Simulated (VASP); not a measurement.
Level of theory: SCAN meta-GGA, VASP's PBE PAW potentials (set 64) (plane waves; VASP 6.6.1).

VASP input:

INCAR:
```
SYSTEM  =  InN
PREC  =  Accurate; ENCUT  =  520; LREAL  =  F
LASPH  =  T
EDIFF  =  1E-7; NELM  =  100; ALGO  =  Normal
LMAXMIX  =  4; LMIXTAU  =  T
ISMEAR  =  1; SIGMA  =  0.1
METAGGA  =  SCAN
ISIF  =  2
LWAVE  =  F; LCHARG  =  F
```

POSCAR:
```
InN
1.0
  0.0000000000   2.4714739454   2.4714739454
  2.4714739454   0.0000000000   2.4714739454
  2.4714739454   2.4714739454   0.0000000000
In N
1 1
Cartesian
  0.0000000000   0.0000000000   0.0000000000
  1.2357369727   1.2357369727   1.2357369727
```

**KPOINTS**
```
Automatic mesh
0
Gamma
13 13 13
0 0 0
```

POTCAR, in this order: In_d N (PBE.64 set). Program: vasp_std.

Task: What will the output report for the number of irreducible k-points (NKPTS), largest plane-wave count, number of space-group operations, FFT grid (NGX, NGY, NGZ)?

Result: 
- number of irreducible k-points (NKPTS) = 84
- largest plane-wave count = 869
- number of space-group operations = 24
- FFT grid (NGX, NGY, NGZ) = 28 × 28 × 28

The compound is InN in the zinc blende structure, a metastable form; wurtzite is the usual one. This cell is one point of a volume scan, at 0.97 of the reference volume.
